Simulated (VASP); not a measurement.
Data:

```xyz
2
Lattice="0.0000 2.9132 2.9132 2.9132 0.0000 2.9132 2.9132 2.9132 0.0000" Properties=species:S:1:pos:R:3 pbc="T T T"
Cd     0.0000     0.0000     0.0000
S      1.4566     1.4566     1.4566
```

Level of theory: PBEsol GGA, VASP's PBE PAW potentials (set 64) (plane waves; VASP). Numerical set-up: 480 eV cut-off, 8×8×8 Γ-centred mesh, Gaussian smearing of 0.050 eV, potentials Cd S.

Each relaxation starts from this cell; other phases were not tried.

Question: The cell is relaxed at 5 GPa. What happens?

Answer: The volume per atom goes from 24.72 to 23.19 Å³ (-6.2 %), and the conventional cubic cell becomes a = b = c = 5.7037 Å, α = β = γ = 90.00°, space group F-43m. The gap on the mesh goes from 1.02 to 1.14 eV.

Question: The cell is relaxed at 20 GPa. What happens?

Answer: The volume per atom goes from 24.72 to 20.27 Å³ (-18.0 %), and the conventional cubic cell becomes a = 5.453 Å, b = 5.453 Å, c = 5.453 Å, α = 90.00°, β = 90.00°, γ = 90.00°, space group F-43m. The gap on the mesh goes from 1.02 to 1.39 eV.

Failed runs are left out, and for metals the shear rows, which the mesh's noise covers.

The compound is CdS in the zinc blende structure, a metastable form; wurtzite is the usual one at ambient pressure. At both pressures here real CdS takes the rock salt structure, which these relaxations can't reach.
